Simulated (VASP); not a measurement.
Method: HSEsol screened hybrid, VASP's PBE PAW potentials (set 64) (plane waves; VASP 6.6.1).

A VASP calculation is set up with these files.

File POSCAR:
```
GaP
1
    0.0000000000     2.6677465077     2.6677465077
    2.6677465077     0.0000000000     2.6677465077
    2.6677465077     2.6677465077     0.0000000000
Ga P
1 1
Direct
  0.0000000000   0.0000000000   0.0000000000
  0.2500000000   0.2500000000   0.2500000000
```

**INCAR**
```
! general
SYSTEM   = GaP
PREC     = Accurate
ENCUT    = 520   ! plane-wave cut-off (eV)
LREAL    = .FALSE.   ! projection in real space or not
LASPH    = .TRUE.   ! aspherical one-centre terms
ISYM     = 3

! electronic loop
EDIFF    = 1E-6
NELM     = 60   ! most electronic steps
ALGO     = Normal   ! blocked Davidson
LMAXMIX  = 4   ! l cut-off of mixed one-centre charges

! smearing
ISMEAR   = 0
SIGMA    = 0.05   ! width (eV)

! functional
GGA      = PS
LHFCALC  = .TRUE.
AEXX     = 0.25
HFSCREEN = 0.2   ! 1/Angstrom
PRECFOCK = Fast

! ions
ISIF     = 2   ! forces and stress, cell fixed

! output
LWAVE    = .FALSE.
LCHARG   = .FALSE.
```

**KPOINTS**
```
Automatic mesh
0
Gamma
 6 6 6
```

POTCAR, in this order: Ga_d P (PBE.64 set). Program: vasp_std. Read from the step before: WAVECAR.

Output of the run:

### OUTCAR
```
 ion  position               nearest neighbor table
   1  0.000  0.000  0.000-   2 2.31   2 2.31   2 2.31   2 2.31
   2  0.250  0.250  0.250-   1 2.31   1 2.31   1 2.31   1 2.31
  LATTYP: Found a face centered cubic cell.
 ALAT       =     5.3354930154
 Subroutine PRICEL returns:
 Original cell was already a primitive cell.
 Subroutine GETGRP returns: Found 24 space group operations
The static configuration has the point symmetry T_d .
The dynamic configuration has the point symmetry T_d .
 Subroutine INISYM returns: Found 24 space group operations
 Subroutine IBZKPT returns following result:
 Found     16 irreducible k-points:

 Following reciprocal coordinates:
            Coordinates               Weight
  0.000000  0.000000  0.000000      1.000000
  0.166667  0.000000  0.000000      8.000000
  0.333333  0.000000  0.000000      8.000000
  0.500000  0.000000  0.000000      4.000000
  0.166667  0.166667  0.000000      6.000000
  0.333333  0.166667  0.000000     24.000000
  0.500000  0.166667  0.000000     24.000000
 -0.333333  0.166667  0.000000     24.000000
 -0.166667  0.166667  0.000000     12.000000
  0.333333  0.333333  0.000000      6.000000
  0.500000  0.333333  0.000000     24.000000
 -0.333333  0.333333  0.000000     12.000000
  0.500000  0.500000  0.000000      3.000000
  0.500000  0.333333  0.166667     24.000000
 -0.333333  0.333333  0.166667     24.000000
 -0.333333  0.500000  0.166667     12.000000
 Subroutine IBZKPT_HF returns following result:
   k-points           NKPTS =     16   k-points in BZ     NKDIM =    216   number of bands    NBANDS=     13
   number of dos      NEDOS =    301   number of ions     NIONS =      2
   total plane-waves  NPLWV =  21952
   dimension x,y,z NGX =    28 NGY =   28 NGZ =   28
   dimension x,y,z NGXF=    56 NGYF=   56 NGZF=   56
   ions per type =               1   1
   PREC   = accura    normal or accurate (medium, high low for compatibility)
   ISTART =      1    job   : 0-new  1-cont  2-samecut
   ICHARG =      0    charge: 1-file 2-atom 10-const
   ISPIN  =      1    spin polarized calculation?
   LNONCOLLINEAR =      F non collinear calculations
   LSORBIT =      F    spin-orbit coupling
   INIWAV =      1    electr: 0-lowe 1-rand  2-diag
   ENCUT  =  520.0 eV  38.22 Ry    6.18 a.u.   7.01  7.01  7.01*2*pi/ulx,y,z
   NELM   =     60;   NELMIN=  2; NELMDL=  0     # of ELM steps
   EDIFF  = 0.1E-05   stopping-criterion for ELM
   LREAL  =      F    real-space projection
   NLSPLINE    = F    spline interpolate recip. space projectors
   LMAXMIX     =    4 max onsite mixed and CHGCAR
   VOSKOWN=      0    Vosko Wilk Nusair interpolation
   EDIFFG = 0.1E-04   stopping-criterion for IOM
   NSW    =      0    number of steps for IOM
   NBLOCK =      1;   KBLOCK =      1    inner block; outer block
   IBRION =     -1    ionic relax: 0-MD 1-quasi-New 2-CG
   NFREE  =      0    steps in history (QN), initial steepest desc. (CG)
   ISIF   =      2    stress and relaxation
   ISYM   =      3    0-nonsym 1-usesym 2-fastsym
   TEIN   =    0.0    initial temperature
   TEBEG  =    0.0;   TEEND  =   0.0 temperature during run
   SMASS  =  -3.00    Nose mass-parameter (am)
   PSTRESS=    0.0 pullay stress
   NELECT =      18.0000    total number of electrons
   EFERMI =   0.00;   METHOD = LEGACY
   ISMEAR =     0;   SIGMA  =   0.05  broadening in eV -4-tet -1-fermi 0-gaus
   IALGO  =     38    algorithm
   LDIAG  =      T    sub-space diagonalisation (order eigenvalues)
   IMIX   =      1    mixing-type and parameters
     AMIX     =   0.40;   BMIX     =  1.00
     AMIX_MAG =   1.60;   BMIX_MAG =  1.00
     AMIN     =   0.10
   GGA     = PS    functional components
   VOSKOWN =     0    Vosko Wilk Nusair interpolation
...
```

### OSZICAR
```
       N       E                     dE             d eps       ncg     rms          rms(c)
DAV:   1    -0.113247135134E+02   -0.11325E+02   -0.45170E-01   594   0.180E+01    0.102E+00
DAV:   2    -0.113207774390E+02    0.39361E-02   -0.50525E-02   631   0.442E+00    0.776E-01
DAV:   3    -0.113200056416E+02    0.77180E-03   -0.57911E-03   589   0.156E+00    0.429E-01
DAV:   4    -0.113199498551E+02    0.55786E-04   -0.68342E-04   496   0.319E-01    0.203E-01
DAV:   5    -0.113199002135E+02    0.49642E-04   -0.43908E-05   476   0.701E-02    0.109E-01
DAV:   6    -0.113198850543E+02    0.15159E-04   -0.12691E-05   511   0.321E-02    0.605E-02
DAV:   7    -0.113198800154E+02    0.50389E-05   -0.27269E-06   456   0.148E-02    0.338E-02
DAV:   8    -0.113198779384E+02    0.20770E-05   -0.52368E-07   238   0.741E-03    0.191E-02
DAV:   9    -0.113198771081E+02    0.83029E-06   -0.31134E-07   228   0.557E-03
   1 F= -.11319877E+02 E0= -.11319877E+02  d E =-.246007E-16
```

### OUTCAR
```
------------------------ aborting loop because EDIFF is reached ----------------------------------------
  FORCE on cell =-STRESS in cart. coord.  units (eV):
  Direction    XX          YY          ZZ          XY          YZ          ZX
  --------------------------------------------------------------------------------------
  Total        1.1329979      1.1329979      1.1329979      0.0000000      0.0000000      0.0000000
  in kB       47.8052949     47.8052949     47.8052949      0.0000000      0.0000000      0.0000000
  external PRESSURE =      47.8052949 kB  Pullay stress =       0.0000000 kB
  volume of cell :       37.97
      direct lattice vectors                 reciprocal lattice vectors
     0.000000000  2.667746508  2.667746508    -0.187424104  0.187424104  0.187424104
     2.667746508  0.000000000  2.667746508     0.187424104 -0.187424104  0.187424104
     2.667746508  2.667746508  0.000000000     0.187424104  0.187424104 -0.187424104
  FREE ENERGIE OF THE ION-ELECTRON SYSTEM (eV)
  ---------------------------------------------------
  free  energy   TOTEN  =       -11.3198771081 eV

  energy  without entropy=      -11.3198771081  energy(sigma->0) =      -11.31987711

  exchange ACFDT corr.  =         0.00000000  see jH, gK, PRB 81, 115126
```
(Selected blocks of OUTCAR.)

The compound is GaP in the zinc blende structure. This cell is one point of a volume scan, at 0.91 of the reference volume. The cell's shape comes from a PBE relaxation.
